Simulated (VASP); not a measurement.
These are PBE GGA, VASP's PBE PAW potentials (set 64) (plane waves; VASP) values and carry that method's errors.

A VASP calculation is set up with these files.

### POSCAR
```
Zn36FO35
1.0
  4.9323206973  -8.5430314063   0.0000000000
  4.9323206973   8.5430314063   0.0000000000
  0.0000000000   0.0000000000  10.5847754337
Zn O F
36 35 1
direct
  0.2222220000   0.1111110000   0.2500000000
  0.1111110000   0.2222220000   0.0000000000
  0.2222220000   0.1111110000   0.7500000000
  0.1111110000   0.2222220000   0.5000000000
  0.2222220000   0.4444440000   0.2500000000
  0.1111110000   0.5555560000   0.0000000000
  0.2222220000   0.4444440000   0.7500000000
  0.1111110000   0.5555560000   0.5000000000
  0.2222220000   0.7777780000   0.2500000000
  0.1111110000   0.8888890000   0.0000000000
  0.2222220000   0.7777780000   0.7500000000
  0.1111110000   0.8888890000   0.5000000000
  0.5555560000   0.1111110000   0.2500000000
  0.4444440000   0.2222220000   0.0000000000
  0.5555560000   0.1111110000   0.7500000000
  0.4399390000   0.2204020000   0.5044640000
  0.5571130000   0.4459570000   0.2461390000
  0.4444440000   0.5555560000   0.0000000000
  0.5555560000   0.4444440000   0.7500000000
  0.4409530000   0.5487960000   0.4999970000
  0.5555560000   0.7777780000   0.2500000000
  0.4444440000   0.8888890000   0.0000000000
  0.5555560000   0.7777780000   0.7500000000
  0.4444440000   0.8888890000   0.5000000000
  0.8888890000   0.1111110000   0.2500000000
  0.7777780000   0.2222220000   0.0000000000
  0.8888890000   0.1111110000   0.7500000000
  0.7777780000   0.2222220000   0.5000000000
  0.8888890000   0.4444440000   0.2500000000
  0.7777780000   0.5555560000   0.0000000000
  0.8888890000   0.4444440000   0.7500000000
  0.7833130000   0.5577550000   0.5017250000
  0.8888890000   0.7777780000   0.2500000000
  0.7777780000   0.8888890000   0.0000000000
  0.8888890000   0.7777780000   0.7500000000
  0.7777780000   0.8888890000   0.5000000000
  0.2222220000   0.1111110000   0.4410000000
  0.1111110000   0.2222220000   0.1910000000
  0.2222220000   0.1111110000   0.9410000000
  0.1111110000   0.2222220000   0.6910000000
  0.2222220000   0.4444440000   0.4410000000
  0.1111110000   0.5555560000   0.1910000000
  0.2222220000   0.4444440000   0.9410000000
  0.1111110000   0.5555560000   0.6910000000
  0.2222220000   0.7777780000   0.4410000000
  0.1111110000   0.8888890000   0.1910000000
  0.2222220000   0.7777780000   0.9410000000
  0.1111110000   0.8888890000   0.6910000000
  0.5555560000   0.1111110000   0.4410000000
  0.4444440000   0.2222220000   0.1910000000
  0.5555560000   0.1111110000   0.9410000000
  0.4444440000   0.2222220000   0.6910000000
  0.4444440000   0.5555560000   0.1910000000
  0.5555560000   0.4444440000   0.9410000000
  0.4444440000   0.5555560000   0.6910000000
  0.5555560000   0.7777780000   0.4410000000
  0.4444440000   0.8888890000   0.1910000000
  0.5555560000   0.7777780000   0.9410000000
  0.4444440000   0.8888890000   0.6910000000
  0.8888890000   0.1111110000   0.4410000000
  0.7777780000   0.2222220000   0.1910000000
  0.8888890000   0.1111110000   0.9410000000
  0.7777780000   0.2222220000   0.6910000000
  0.8888890000   0.4444440000   0.4410000000
  0.7777780000   0.5555560000   0.1910000000
  0.8888890000   0.4444440000   0.9410000000
  0.7777780000   0.5555560000   0.6910000000
  0.8888890000   0.7777780000   0.4410000000
  0.7777780000   0.8888890000   0.1910000000
  0.8888890000   0.7777780000   0.9410000000
  0.7777780000   0.8888890000   0.6910000000
  0.5579820000   0.4449110000   0.4448910000
```

KPOINTS:
```
Automatic mesh
0
Gamma
1 1 1
0 0 0
```

**INCAR**
```
ALGO  =  Fast
EDIFF  =  1E-5
EDIFFG  =  -0.03
ENCUT  =  400
GGA  =  PE
IBRION  =  2
ISIF  =  2
ISMEAR  =  0
ISPIN  =  2
ISYM  =  0
LASPH  =  .TRUE.
LCHARG  =  .FALSE.
LMAXMIX  =  4
LORBIT  =  10
LREAL  =  Auto
LWAVE  =  .TRUE.
MAGMOM  =  72*0.0139
NELECT  =  651.0
NELM  =  100
NELMIN  =  4
NSW  =  60
NUPDOWN  =  1
PREC  =  Normal
SIGMA  =  0.05
SYSTEM  =  Zn36FO35
```

POTCAR, in this order: Zn O F (PBE.64 set). Program: vasp_gam.

The run wrote:

**OSZICAR**
```
...
       N       E                     dE             d eps       ncg     rms          rms(c)
DAV:   1    -0.312209854200E+03    0.56132E-02   -0.92187E+01  1656   0.163E+01    0.134E+00
RMM:   2    -0.312297578522E+03   -0.87724E-01   -0.99348E-01  1584   0.217E+00    0.125E+00
RMM:   3    -0.312301227927E+03   -0.36494E-02   -0.11164E-01  1594   0.744E-01    0.679E-01
RMM:   4    -0.312300583668E+03    0.64426E-03   -0.16794E-02  1617   0.299E-01    0.476E-01
RMM:   5    -0.312300062659E+03    0.52101E-03   -0.50975E-03  1573   0.167E-01    0.113E-01
RMM:   6    -0.312300129855E+03   -0.67196E-04   -0.10068E-03  1581   0.558E-02    0.701E-02
RMM:   7    -0.312300114596E+03    0.15259E-04   -0.15177E-04  1423   0.240E-02    0.322E-02
RMM:   8    -0.312300112964E+03    0.16316E-05   -0.71533E-05  1280   0.145E-02
   3 F= -.31230011E+03 E0= -.31228975E+03  d E =-.417519E+00  mag=     1.0000
       N       E                     dE             d eps       ncg     rms          rms(c)
DAV:   1    -0.312298995192E+03    0.11194E-02   -0.26000E+01  1568   0.944E+00    0.944E-01
RMM:   2    -0.312348629387E+03   -0.49634E-01   -0.55579E-01  1580   0.155E+00    0.601E-01
RMM:   3    -0.312351302721E+03   -0.26733E-02   -0.67522E-02  1582   0.571E-01    0.324E-01
RMM:   4    -0.312350949927E+03    0.35279E-03   -0.85484E-03  1616   0.223E-01    0.207E-01
RMM:   5    -0.312350626341E+03    0.32359E-03   -0.20586E-03  1573   0.109E-01    0.874E-02
RMM:   6    -0.312350657267E+03   -0.30927E-04   -0.67576E-04  1575   0.452E-02    0.388E-02
RMM:   7    -0.312350642255E+03    0.15012E-04   -0.85164E-05  1358   0.193E-02    0.190E-02
RMM:   8    -0.312350644717E+03   -0.24616E-05   -0.44836E-05  1166   0.113E-02
   4 F= -.31235064E+03 E0= -.31233872E+03  d E =-.505318E-01  mag=     1.0000
       N       E                     dE             d eps       ncg     rms          rms(c)
DAV:   1    -0.312345097981E+03    0.55443E-02   -0.59793E+00  1696   0.451E+00    0.446E-01
RMM:   2    -0.312356472892E+03   -0.11375E-01   -0.12712E-01  1580   0.733E-01    0.289E-01
RMM:   3    -0.312357053904E+03   -0.58101E-03   -0.15216E-02  1590   0.268E-01    0.154E-01
RMM:   4    -0.312356963827E+03    0.90078E-04   -0.18569E-03  1605   0.103E-01    0.998E-02
RMM:   5    -0.312356891792E+03    0.72035E-04   -0.46429E-04  1561   0.514E-02    0.424E-02
RMM:   6    -0.312356900177E+03   -0.83848E-05   -0.15469E-04  1456   0.216E-02    0.192E-02
RMM:   7    -0.312356896577E+03    0.35994E-05   -0.20918E-05  1002   0.923E-03
   5 F= -.31235690E+03 E0= -.31234482E+03  d E =-.567836E-01  mag=     1.0000
       N       E                     dE             d eps       ncg     rms          rms(c)
DAV:   1    -0.312359435166E+03   -0.25350E-02   -0.75590E+00  1648   0.501E+00    0.383E-01
RMM:   2    -0.312368741328E+03   -0.93062E-02   -0.10251E-01  1596   0.642E-01    0.241E-01
RMM:   3    -0.312369126337E+03   -0.38501E-03   -0.11503E-02  1618   0.228E-01    0.142E-01
RMM:   4    -0.312369060706E+03    0.65632E-04   -0.14305E-03  1574   0.903E-02    0.827E-02
RMM:   5    -0.312369018882E+03    0.41824E-04   -0.37393E-04  1572   0.450E-02    0.275E-02
RMM:   6    -0.312369026334E+03   -0.74520E-05   -0.10112E-04  1432   0.185E-02    0.128E-02
RMM:   7    -0.312369025281E+03    0.10528E-05   -0.16912E-05   986   0.853E-03
   6 F= -.31236903E+03 E0= -.31235768E+03  d E =-.121287E-01  mag=     1.0000
       N       E                     dE             d eps       ncg     rms          rms(c)
DAV:   1    -0.312367773995E+03    0.12523E-02   -0.28010E+00  1680   0.305E+00    0.232E-01
RMM:   2    -0.312371249642E+03   -0.34756E-02   -0.38384E-02  1593   0.392E-01    0.146E-01
RMM:   3    -0.312371386384E+03   -0.13674E-03   -0.43205E-03  1615   0.139E-01    0.867E-02
RMM:   4    -0.312371359761E+03    0.26623E-04   -0.53641E-04  1571   0.551E-02    0.505E-02
RMM:   5    -0.312371343629E+03    0.16132E-04   -0.13988E-04  1489   0.275E-02    0.172E-02
RMM:   6    -0.312371346414E+03   -0.27851E-05   -0.38281E-05  1154   0.113E-02
   7 F= -.31237135E+03 E0= -.31236075E+03  d E =-.144498E-01  mag=     1.0000
       N       E                     dE             d eps       ncg     rms          rms(c)
DAV:   1    -0.312369683373E+03    0.16603E-02   -0.17726E+00  1632   0.249E+00    0.227E-01
RMM:   2    -0.312373678549E+03   -0.39952E-02   -0.42962E-02  1577   0.400E-01    0.160E-01
RMM:   3    -0.312373813546E+03   -0.13500E-03   -0.47432E-03  1587   0.148E-01    0.810E-02
RMM:   4    -0.312373792045E+03    0.21501E-04   -0.51516E-04  1568   0.539E-02    0.627E-02
RMM:   5    -0.312373769140E+03    0.22906E-04   -0.13201E-04  1490   0.266E-02    0.245E-02
RMM:   6    -0.312373772118E+03   -0.29782E-05   -0.39121E-05  1134   0.115E-02
   8 F= -.31237377E+03 E0= -.31236359E+03  d E =-.242570E-02  mag=     1.0000
       N       E                     dE             d eps       ncg     rms          rms(c)
DAV:   1    -0.312370165606E+03    0.36035E-02   -0.15763E+00  1632   0.235E+00    0.217E-01
RMM:   2    -0.312373759473E+03   -0.35939E-02   -0.38659E-02  1573   0.379E-01    0.154E-01
RMM:   3    -0.312373872960E+03   -0.11349E-03   -0.42212E-03  1580   0.140E-01    0.781E-02
RMM:   4    -0.312373853178E+03    0.19782E-04   -0.46635E-04  1571   0.516E-02    0.598E-02
RMM:   5    -0.312373832840E+03    0.20338E-04   -0.11911E-04  1481   0.255E-02    0.236E-02
RMM:   6    -0.312373835534E+03   -0.26933E-05   -0.35790E-05  1114   0.110E-02
   9 F= -.31237384E+03 E0= -.31236404E+03  d E =-.248912E-02  mag=     1.0000
       N       E                     dE             d eps       ncg     rms          rms(c)
DAV:   1    -0.312373395985E+03    0.43686E-03   -0.30752E-01  1680   0.104E+00    0.915E-02
RMM:   2    -0.312374071204E+03   -0.67522E-03   -0.72802E-03  1574   0.164E-01    0.638E-02
RMM:   3    -0.312374091851E+03   -0.20647E-04   -0.78983E-04  1568   0.602E-02    0.324E-02
RMM:   4    -0.312374087323E+03    0.45287E-05   -0.82655E-05  1444   0.212E-02
  10 F= -.31237409E+03 E0= -.31236413E+03  d E =-.274091E-02  mag=     1.0000
       N       E                     dE             d eps       ncg     rms          rms(c)
DAV:   1    -0.312372411281E+03    0.16806E-02   -0.12918E+00  1632   0.207E+00    0.163E-01
RMM:   2    -0.312375219321E+03   -0.28080E-02   -0.29482E-02  1583   0.302E-01    0.980E-02
RMM:   3    -0.312375280622E+03   -0.61300E-04   -0.30066E-03  1596   0.112E-01    0.539E-02
RMM:   4    -0.312375274923E+03    0.56984E-05   -0.32555E-04  1535   0.404E-02    0.437E-02
RMM:   5    -0.312375259821E+03    0.15102E-04   -0.72131E-05  1354   0.193E-02    0.152E-02
RMM:   6    -0.312375261399E+03   -0.15782E-05   -0.20224E-05   972   0.835E-03
  11 F= -.31237526E+03 E0= -.31236550E+03  d E =-.117408E-02  mag=     1.0000
       N       E                     dE             d eps       ncg     rms          rms(c)
DAV:   1    -0.312374475962E+03    0.78386E-03   -0.43616E-01  1632   0.120E+00    0.986E-02
RMM:   2    -0.312375428113E+03   -0.95215E-03   -0.10004E-02  1579   0.177E-01    0.588E-02
RMM:   3    -0.312375448807E+03   -0.20694E-04   -0.10216E-03  1584   0.658E-02    0.319E-02
RMM:   4    -0.312375447333E+03    0.14743E-05   -0.11156E-04  1444   0.242E-02    0.250E-02
RMM:   5    -0.312375443164E+03    0.41692E-05   -0.25337E-05  1020   0.117E-02
  12 F= -.31237544E+03 E0= -.31236581E+03  d E =-.135584E-02  mag=     1.0000
       N       E                     dE             d eps       ncg     rms          rms(c)
DAV:   1    -0.312374409985E+03    0.10373E-02   -0.80989E-01  1632   0.166E+00    0.143E-01
RMM:   2    -0.312376190021E+03   -0.17800E-02   -0.18855E-02  1578   0.254E-01    0.944E-02
RMM:   3    -0.312376232302E+03   -0.42281E-04   -0.19453E-03  1590   0.932E-02    0.493E-02
RMM:   4    -0.312376226635E+03    0.56670E-05   -0.21014E-04  1498   0.338E-02    0.380E-02
RMM:   5    -0.312376218555E+03    0.80805E-05   -0.50106E-05  1270   0.170E-02
  13 F= -.31237622E+03 E0= -.31236647E+03  d E =-.775391E-03  mag=     1.0000
```

File OUTCAR:
```
------------------------ aborting loop because EDIFF is reached ----------------------------------------
  FORCE on cell =-STRESS in cart. coord.  units (eV):
  Direction    XX          YY          ZZ          XY          YZ          ZX
  --------------------------------------------------------------------------------------
  Total        4.2485282      4.7269959      3.7727652      0.0036074      0.0023303     -0.0113211
  in kB        7.6308715      8.4902573      6.7763433      0.0064793      0.0041855     -0.0203341
  external PRESSURE =       7.6324907 kB  Pullay stress =       0.0000000 kB
  volume of cell :      892.02
      direct lattice vectors                 reciprocal lattice vectors
     4.932320697 -8.543031406  0.000000000     0.101372159 -0.058527234  0.000000000
     4.932320697  8.543031406  0.000000000     0.101372159  0.058527234  0.000000000
     0.000000000  0.000000000 10.584775434     0.000000000  0.000000000  0.094475316
  FREE ENERGIE OF THE ION-ELECTRON SYSTEM (eV)
  ---------------------------------------------------
  free  energy   TOTEN  =      -312.3762185546 eV

  energy  without entropy=     -312.3567204943  energy(sigma->0) =     -312.36646952

 total charge

# of ion       s       p       d       tot
------------------------------------------
    1        0.462   0.461   9.893  10.816
    2        0.462   0.457   9.891  10.810
    3        0.462   0.458   9.891  10.811
    4        0.461   0.457   9.891  10.809
    5        0.462   0.461   9.893  10.816
    6        0.462   0.457   9.891  10.810
    7        0.462   0.458   9.891  10.811
    8        0.465   0.457   9.888  10.810
    9        0.461   0.460   9.892  10.814
   10        0.462   0.457   9.891  10.810
   11        0.460   0.457   9.891  10.808
   12        0.465   0.457   9.888  10.810
   13        0.462   0.461   9.893  10.815
   14        0.463   0.454   9.889  10.806
   15        0.462   0.458   9.891  10.811
   16        0.477   0.436   9.884  10.797
   17        0.477   0.442   9.888  10.807
   18        0.463   0.454   9.889  10.806
   19        0.460   0.455   9.890  10.805
   20        0.477   0.436   9.884  10.797
   21        0.462   0.461   9.893  10.816
   22        0.462   0.457   9.891  10.810
   23        0.462   0.458   9.891  10.811
   24        0.465   0.456   9.888  10.809
   25        0.462   0.460   9.892  10.815
   26        0.462   0.457   9.891  10.810
   27        0.462   0.460   9.892  10.814
   28        0.461   0.457   9.891  10.809
   29        0.462   0.461   9.893  10.816
   30        0.463   0.455   9.889  10.807
   31        0.462   0.458   9.891  10.811
   32        0.478   0.436   9.884  10.797
   33        0.462   0.461   9.893  10.816
   34        0.462   0.457   9.891  10.810
   35        0.462   0.458   9.891  10.811
   36        0.461   0.457   9.891  10.809
   37        1.585   3.457   0.000   5.041
   38        1.584   3.459   0.000   5.042
   39        1.583   3.458   0.000   5.041
   40        1.583   3.457   0.000   5.040
   41        1.585   3.457   0.000   5.041
   42        1.584   3.459   0.000   5.042
   43        1.583   3.458   0.000   5.041
   44        1.584   3.454   0.000   5.038
   45        1.584   3.453   0.000   5.037
   46        1.584   3.459   0.000   5.042
   47        1.583   3.457   0.000   5.040
   48        1.584   3.455   0.000   5.038
   49        1.585   3.457   0.000   5.041
   50        1.585   3.458   0.000   5.043
   51        1.583   3.458   0.000   5.041
   52        1.585   3.455   0.000   5.040
   53        1.585   3.458   0.000   5.043
   54        1.584   3.450   0.000   5.034
   55        1.585   3.455   0.000   5.040
   56        1.585   3.457   0.000   5.041
   57        1.584   3.458   0.000   5.042
   58        1.583   3.458   0.000   5.041
   59        1.584   3.455   0.000   5.038
   60        1.582   3.458   0.000   5.041
   61        1.584   3.459   0.000   5.043
   62        1.583   3.458   0.000   5.041
   63        1.583   3.457   0.000   5.041
   64        1.585   3.457   0.000   5.041
   65        1.585   3.458   0.000   5.043
   66        1.583   3.458   0.000   5.041
   67        1.585   3.454   0.000   5.040
   68        1.585   3.457   0.000   5.041
   69        1.584   3.459   0.000   5.043
   70        1.583   3.458   0.000   5.041
   71        1.583   3.457   0.000   5.040
   72        1.782   4.342   0.000   6.124
--------------------------------------------------
tot         73.913 141.735 356.052 571.700

 magnetization (x)

# of ion       s       p       d       tot
------------------------------------------
    1        0.005   0.002  -0.000   0.007
    2        0.006   0.000  -0.000   0.006
    3        0.004   0.002  -0.000   0.006
    4        0.005   0.001  -0.000   0.005
    5        0.005   0.002  -0.000   0.007
    6        0.006   0.001  -0.000   0.006
    7        0.004   0.002  -0.000   0.006
    8        0.006   0.001  -0.000   0.006
    9        0.005   0.001  -0.000   0.006
...
```
(Selected blocks of OUTCAR.)

**CONTCAR**
```
Zn36FO35
   1.00000000000000
     4.9323206972999998   -8.5430314063000008    0.0000000000000000
     4.9323206972999998    8.5430314063000008    0.0000000000000000
     0.0000000000000000    0.0000000000000000   10.5847754337000008
  Zn              O               F
    36    35     1
Direct
     0.2208747787286265    0.1106597390902524    0.2492693048641394
     0.1104278504305476    0.2218889447835332    0.0011766182919576
     0.2204174945545973    0.1103791000778765    0.7523334956628084
     0.1094156218724221    0.2212254196478652    0.5019590052243226
     0.2207595434478087    0.4435128135337376    0.2490956895185155
     0.1114814943081633    0.5561867392939397    0.0012025642047650
     0.2205813388318245    0.4434011345761233    0.7521527654498513
     0.1114149355257693    0.5552865732379308    0.5009598554929271
     0.2222961128336998    0.7778315459935995    0.2505563093741839
     0.1114509992408040    0.8886078566024981    0.0013364412869544
     0.2222005590380403    0.7777603854106115    0.7508982778722115
     0.1112442298182957    0.8890745203387138    0.5010025377246052
     0.5563008914101892    0.1105266979199879    0.2494271675473132
     0.4435353173953518    0.2202768265778590    0.9997067611596732
     0.5565238061047945    0.1102654053416816    0.7522797654213141
     0.4340482686781121    0.2014668151303843    0.5073878003532231
     0.5558415679259578    0.4445117785477231    0.2297053367982197
     0.4435066430405192    0.5565848591301885    0.9997513731520656
     0.5557529059063501    0.4444815357262343    0.7519219348206463
     0.4341488761231040    0.5651431978053968    0.5068742326633751
     0.5563083670031930    0.7790748065539178    0.2493004716717460
     0.4439413620954459    0.8885928861584872    0.0013842442307878
     0.5563804945564671    0.7791859080021930    0.7520779169076186
     0.4444786118589164    0.8886323066946429    0.5009917477521084
     0.8886765585172016    0.1109622556841875    0.2504911716863832
     0.7779948562990660    0.2218763573549001    0.0013446153970183
     0.8887565019695920    0.1110224364727042    0.7512313576485778
     0.7781856429089639    0.2215428768530517    0.5019877888733654
     0.8896640612127044    0.4436682378511134    0.2491994390276394
     0.7798978895605317    0.5566193176380919    0.9996572271160049
     0.8897473491983280    0.4433739847703260    0.7522645155973197
     0.7993327052849905    0.5661859241838968    0.5072428844181001
     0.8896403139925767    0.7793361164873950    0.2491837766580593
     0.7779726880831241    0.8894259895515017    0.0012081083429708
     0.8896762170346647    0.7795800703244034    0.7522519261003402
     0.7781026072828910    0.8896202323857292    0.5019744722943358
     0.2215104675443143    0.1116404268754207    0.4391514932702004
     0.1105996317255678    0.2219383850321708    0.1903869225120767
     0.2217151663304067    0.1108113314639511    0.9407041912340431
     0.1108948589650830    0.2220786900801646    0.6905284545328979
     0.2214731629219168    0.4428186272519341    0.4389913133148499
     0.1114349069541714    0.5560274279295399    0.1904530511259034
     0.2217413157233948    0.4441694294303193    0.9405464826471839
     0.1111796471312168    0.5555112900147746    0.6897521199533723
     0.2221492571272392    0.7776106269102074    0.4403196391885645
     0.1114395441020323    0.8888312307729002    0.1905781767664556
     0.2222913641706741    0.7778282214124463    0.9396763427222121
     0.1111199731919800    0.8889549805221031    0.6897843252446048
     0.5565355737191358    0.1112769108882183    0.4392655387041622
     0.4437245098352343    0.2208224004747782    0.1911595585480150
     0.5557850771886242    0.1107713122497340    0.9406476500920574
     0.4443889483872245    0.2221739422675435    0.6920032788595019
     0.4437440035320427    0.5561558678549459    0.1911961371905186
     0.5556806525198744    0.4444947334297524    0.9416942522870398
     0.4444504659447313    0.5553056383959241    0.6916085592009129
     0.5565220757504629    0.7780362995836281    0.4391386477198848
     0.4441203334788332    0.8887156140443171    0.1906332694028258
     0.5557752472383319    0.7782641261911468    0.9404955149427131
     0.4444520462644169    0.8888285346535663    0.6898041768991170
     0.8884327602834945    0.1107074466437714    0.4399465831238897
     0.7778587002947134    0.2220991567590972    0.1905195603459872
     0.8887992408655607    0.1110689198307098    0.9399609720090835
     0.7777384737289100    0.2221728866261858    0.6905589157416031
     0.8887793183451796    0.4431616903300394    0.4390780438017631
     0.7795593760200931    0.5564678221578363    0.1911034931019049
     0.8891968415831535    0.4441373140066121    0.9406521570155970
     0.7779828135050679    0.5556173741394228    0.6918363982589213
     0.8887165223891020    0.7786040900409799    0.4390688710935906
     0.7778415469366036    0.8890873009730407    0.1904031211920440
     0.8892721301180626    0.7783785150029289    0.9406401610582102
     0.7777162296193098    0.8888680183424766    0.6905415019104456
     0.5559203544902136    0.4443908216847327    0.4385982243824825
```

At this cut-off the stress carries a Pulay error, which pulls relaxed volumes low. The cell is charged, with a uniform compensating background. The supercell is sampled at Γ alone, which is coarse: total energies, pressure and levels can be off, energies of defects by several tenths of an eV.

The cell is a supercell with a defect, built from ZnO (wurtzite): F_O, charge -2. Fluorine on an oxygen site is a donor, with no empty level in the gap to take up more electrons. The excess electrons here fill conduction-band states spread over the whole cell, so this is not a bound charge state of the defect, and its energy and relaxation depend on the cell size. The total moment of 1 is set by NUPDOWN.
